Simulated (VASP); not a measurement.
A convergence study with VASP on Li2O (antifluorite): one setting is varied, all else stays as given below, so the limit is that of these other settings. The cell's lengths are 1 % over those of the tabulated start and one atom is moved, so it is off equilibrium.

```xyz
3
Lattice="0.0000 2.3331 2.3331 2.3331 0.0000 2.3331 2.3331 2.3331 0.0000" Properties=species:S:1:pos:R:3 pbc="T T T"
Li     1.1665     1.1665     1.1665
Li     3.4996     3.4996     3.4996
O      0.0606     0.0000     0.0000
```

These are PBE GGA, VASP's PBE PAW potentials (set 64) (plane waves; VASP 6.6.1) values and carry that method's errors. The tightest run used: 1000 eV cut-off, 9×9×9 Γ-centred mesh, Gaussian smearing of 0.050 eV, potentials Li_sv O.

Gaps are read on the run's mesh, which can miss a band edge.

| setting | E (eV/atom) | pressure (GPa) | largest force (eV/Å) | gap on the mesh (eV) | plane waves |
|---|---|---|---|---|---|
| ENCUT = 250 | -5.8159 | -72.76 | 0.118 | 4.797 | 259 |
| ENCUT = 300 | -5.0682 | -41.61 | 0.231 | 4.862 | 310 |
| ENCUT = 350 | -4.8480 | -22.56 | 0.361 | 4.884 | 385 |
| ENCUT = 400 | -4.7996 | -9.86 | 0.333 | 4.969 | 479 |

### Question
These are the cheaper rows. Estimate the results at ENCUT = 1000, and how far the last row shown lies from them.

### Answer

```json
[
 {"quantity": "E (eV/atom)", "tightest run": "-4.7818", "last row shown is off by": "-0.0177"},
 {"quantity": "pressure (GPa)", "tightest run": "-1.81", "last row shown is off by": "-8.04"},
 {"quantity": "largest force (eV/Å)", "tightest run": "0.274", "last row shown is off by": "0.059"},
 {"quantity": "gap on the mesh (eV)", "tightest run": "5.007", "last row shown is off by": "-0.038"}
]
```

Left out are rungs that failed or repeat a setting and relaxations that didn't move; long series are thinned to 24 rows.

The compound is Li2O in the antifluorite structure. The cell was not relaxed at this level, it is distorted from the ideal structure.
